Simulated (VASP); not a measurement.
Computed with PBEsol GGA, VASP's PBE PAW potentials (set 64) (plane waves; VASP).

A VASP calculation is set up with these files.

INCAR:
```
ISYM=0
ALGO=All
ISMEAR=0   # Gaussian
ISPIN=2
SYSTEM=Cd atom
EDIFF=1E-6
LASPH=T
SIGMA=0.01   # width (eV)
LREAL=F
LWAVE=F
LCHARG=F
LORBIT=10
NUPDOWN=0
NELM=200
PREC=Normal
LMAXMIX=4
GGA=PS   # PBEsol
MAGMOM=0
ENCUT=520   # plane-wave cut-off (eV)
```

### KPOINTS
```
kpoints
0
G
 1 1 1
0 0 0
```

File POSCAR:
```
Cd atom
1
   12.0000000000     0.0000000000     0.0000000000
    0.0000000000    12.5000000000     0.0000000000
    0.0000000000     0.0000000000    13.0000000000
Cd
1
Direct
  0.0000000000   0.0000000000   0.0000000000
```

POTCAR, in this order: Cd (PBE.64 set). Program: vasp_gam. Read from the step before: WAVECAR.

The run wrote:

### OUTCAR
```
 ion  position               nearest neighbor table
   1  0.000  0.000  0.000-
 Subroutine IBZKPT returns following result:
 Found      1 irreducible k-points:

 Following reciprocal coordinates:
            Coordinates               Weight
  0.000000  0.000000  0.000000      1.000000
   k-points           NKPTS =      1   k-points in BZ     NKDIM =      1   number of bands    NBANDS=     10
   number of dos      NEDOS =    301   number of ions     NIONS =      1
   total plane-waves  NPLWV = 392000
   dimension x,y,z NGX =    70 NGY =   70 NGZ =   80
   dimension x,y,z NGXF=   140 NGYF=  140 NGZF=  160
   ions per type =               1
   PREC   = normal    normal or accurate (medium, high low for compatibility)
   ISTART =      1    job   : 0-new  1-cont  2-samecut
   ICHARG =      0    charge: 1-file 2-atom 10-const
   ISPIN  =      2    spin polarized calculation?
   LNONCOLLINEAR =      F non collinear calculations
   LSORBIT =      F    spin-orbit coupling
   INIWAV =      1    electr: 0-lowe 1-rand  2-diag
   ENCUT  =  520.0 eV  38.22 Ry    6.18 a.u.  22.31 23.24 24.17*2*pi/ulx,y,z
   NELM   =    200;   NELMIN=  2; NELMDL=  0     # of ELM steps
   EDIFF  = 0.1E-05   stopping-criterion for ELM
   LREAL  =      F    real-space projection
   NLSPLINE    = F    spline interpolate recip. space projectors
   LMAXMIX     =    4 max onsite mixed and CHGCAR
   VOSKOWN=      0    Vosko Wilk Nusair interpolation
   EDIFFG = 0.1E-04   stopping-criterion for IOM
   NSW    =      0    number of steps for IOM
   NBLOCK =      1;   KBLOCK =      1    inner block; outer block
   IBRION =     -1    ionic relax: 0-MD 1-quasi-New 2-CG
   NFREE  =      0    steps in history (QN), initial steepest desc. (CG)
   ISIF   =      2    stress and relaxation
   ISYM   =      0    0-nonsym 1-usesym 2-fastsym
   TEIN   =    0.0    initial temperature
   TEBEG  =    0.0;   TEEND  =   0.0 temperature during run
   SMASS  =  -3.00    Nose mass-parameter (am)
   PSTRESS=    0.0 pullay stress
   NELECT =      12.0000    total number of electrons
...
```

**OSZICAR**
```
       N       E                     dE             d eps       ncg     rms           ort
SDA:   1    -0.179722269938E-01   -0.17972E-01    0.00000E+00    10   0.951E-02   0.000E+00
CGA:   2    -0.200754116854E-01   -0.21032E-02   -0.21023E-02    10   0.225E-02   0.485E-04
CGA:   3    -0.205578625817E-01   -0.48245E-03   -0.48253E-03    10   0.215E-03  -0.859E-05
CGA:   4    -0.206463443344E-01   -0.88482E-04   -0.88459E-04    10   0.613E-04   0.198E-06
CGA:   5    -0.206712014581E-01   -0.24857E-04   -0.24628E-04    10   0.121E-04   0.123E-05
CGA:   6    -0.206755235208E-01   -0.43221E-05   -0.43685E-05    10   0.243E-05  -0.409E-06
CGA:   7    -0.206761695388E-01   -0.64602E-06   -0.63912E-06    10   0.487E-06   0.378E-06
   1 F= -.20676170E-01 E0= -.20676170E-01  d E =-.686087E-29  mag=    -0.0000
```

### OUTCAR
```
------------------------ aborting loop because EDIFF is reached ----------------------------------------
  FORCE on cell =-STRESS in cart. coord.  units (eV):
  Direction    XX          YY          ZZ          XY          YZ          ZX
  --------------------------------------------------------------------------------------
  Total        0.0018005     -0.0036510     -0.0011529     -0.0000000      0.0000000     -0.0000000
  in kB        0.0014793     -0.0029998     -0.0009473     -0.0000000      0.0000000     -0.0000000
  external PRESSURE =      -0.0008226 kB  Pullay stress =       0.0000000 kB
  volume of cell :     1950.00
      direct lattice vectors                 reciprocal lattice vectors
    12.000000000  0.000000000  0.000000000     0.083333333  0.000000000  0.000000000
     0.000000000 12.500000000  0.000000000     0.000000000  0.080000000  0.000000000
     0.000000000  0.000000000 13.000000000     0.000000000  0.000000000  0.076923077
 POSITION                                       TOTAL-FORCE (eV/Angst)
 -----------------------------------------------------------------------------------
      0.00000      0.00000      0.00000         0.000000      0.000000      0.000000
 -----------------------------------------------------------------------------------
    total drift:                                0.000000      0.000000      0.000000
  FREE ENERGIE OF THE ION-ELECTRON SYSTEM (eV)
  ---------------------------------------------------
  free  energy   TOTEN  =        -0.0206761695 eV

  energy  without entropy=       -0.0206761695  energy(sigma->0) =       -0.02067617

 total charge

# of ion       s       p       d       tot
------------------------------------------
    1        0.788   0.000   9.517  10.306

 magnetization (x)

# of ion       s       p       d       tot
------------------------------------------
    1        0.000  -0.000   0.000   0.000
```
(Selected blocks of OUTCAR.)

The atom is in its closed-shell ground state, with filled 4d and 5s shells and no moment.

The cell is a free atom in a box.
